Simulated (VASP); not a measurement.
Calculation: LDA (Ceperley-Alder, Perdew-Zunger), VASP's LDA PAW potentials (set 64) (plane waves; VASP).

VASP input:

### POSCAR
```
HfS2
1
    1.7782338294    -3.0799911375     0.0000000000
    1.7782338294     3.0799911375     0.0000000000
    0.0000000000    -0.0000000000     5.6906685230
Hf S
1 2
Direct
  0.0000000000   0.0000000000   0.0000000000
  0.3333330000   0.6666670000   0.2533566430
  0.6666670000   0.3333330000   0.7466433570
```

File KPOINTS:
```
Regular mesh
0
gamma
8 8 5
0 0 0
```

### INCAR
```
ALGO  =  Normal
EDIFF  =  1E-7
ENCUT  =  520
ISIF  =  2
ISMEAR  =  -5
LASPH  =  .TRUE.
LCHARG  =  .TRUE.
LMAXMIX  =  6
LORBIT  =  11
LREAL  =  .FALSE.
LWAVE  =  .FALSE.
NEDOS  =  601
NELM  =  100
PREC  =  Accurate
SYSTEM  =  HfS2
```

POTCAR, in this order: Hf_pv S (LDA.64 set). Program: vasp_std.

Output

File OSZICAR:
```
       N       E                     dE             d eps       ncg     rms          rms(c)
DAV:   1     0.929803071542E+02    0.92980E+02   -0.11185E+04  1200   0.131E+03
DAV:   2    -0.211294668762E+02   -0.11411E+03   -0.11241E+03  1564   0.262E+02
DAV:   3    -0.264798931937E+02   -0.53504E+01   -0.53423E+01  1585   0.508E+01
DAV:   4    -0.265514782101E+02   -0.71585E-01   -0.71552E-01  1629   0.657E+00
DAV:   5    -0.265527334390E+02   -0.12552E-02   -0.12551E-02  1641   0.833E-01    0.552E+01
DAV:   6    -0.250136841959E+02    0.15390E+01   -0.52046E+00  1403   0.114E+01    0.398E+01
DAV:   7    -0.249283729317E+02    0.85311E-01   -0.15523E+00  1634   0.789E+00    0.327E+00
DAV:   8    -0.248802052030E+02    0.48168E-01   -0.21035E-01  1466   0.307E+00    0.192E+00
DAV:   9    -0.248760866022E+02    0.41186E-02   -0.37551E-02  1648   0.120E+00    0.711E-01
DAV:  10    -0.248761755485E+02   -0.88946E-04   -0.29315E-03  1606   0.341E-01    0.279E-01
DAV:  11    -0.248762565307E+02   -0.80982E-04   -0.56534E-04  1564   0.151E-01    0.471E-01
DAV:  12    -0.248761722162E+02    0.84314E-04   -0.33406E-04  1536   0.110E-01    0.516E-02
DAV:  13    -0.248761734709E+02   -0.12547E-05   -0.18481E-05  1685   0.309E-02    0.590E-03
DAV:  14    -0.248761734997E+02   -0.28774E-07   -0.41921E-07  1599   0.470E-03
   1 F= -.24876173E+02 E0= -.24876173E+02  d E =0.000000E+00
```

File OUTCAR:
```
------------------------ aborting loop because EDIFF is reached ----------------------------------------
  FORCE on cell =-STRESS in cart. coord.  units (eV):
  Direction    XX          YY          ZZ          XY          YZ          ZX
  --------------------------------------------------------------------------------------
  Total       -0.0029283     -0.0029283     -0.0028745      0.0000000     -0.0000000      0.0000000
  in kB       -0.0752655     -0.0752655     -0.0738822      0.0000000     -0.0000000      0.0000000
  external PRESSURE =      -0.0748044 kB  Pullay stress =       0.0000000 kB
  volume of cell :       62.33
      direct lattice vectors                 reciprocal lattice vectors
     1.778233829 -3.079991137  0.000000000     0.281177870 -0.162338129  0.000000000
     1.778233829  3.079991137  0.000000000     0.281177870  0.162338129  0.000000000
     0.000000000  0.000000000  5.690668523     0.000000000  0.000000000  0.175726278
  FREE ENERGIE OF THE ION-ELECTRON SYSTEM (eV)
  ---------------------------------------------------
  free  energy   TOTEN  =       -24.8761734997 eV

  energy  without entropy=      -24.8761734997  energy(sigma->0) =      -24.87617350

 total charge

# of ion       s       p       d       tot
------------------------------------------
    1        0.322   6.576   1.549   8.447
    2        1.342   2.423   0.000   3.766
    3        1.342   2.423   0.000   3.766
--------------------------------------------------
tot          3.007  11.423   1.549  15.978
```
(Selected blocks of OUTCAR.)

The compound is HfS2 in the 1T layered structure. It was relaxed first, which changed the volume by -7 %.
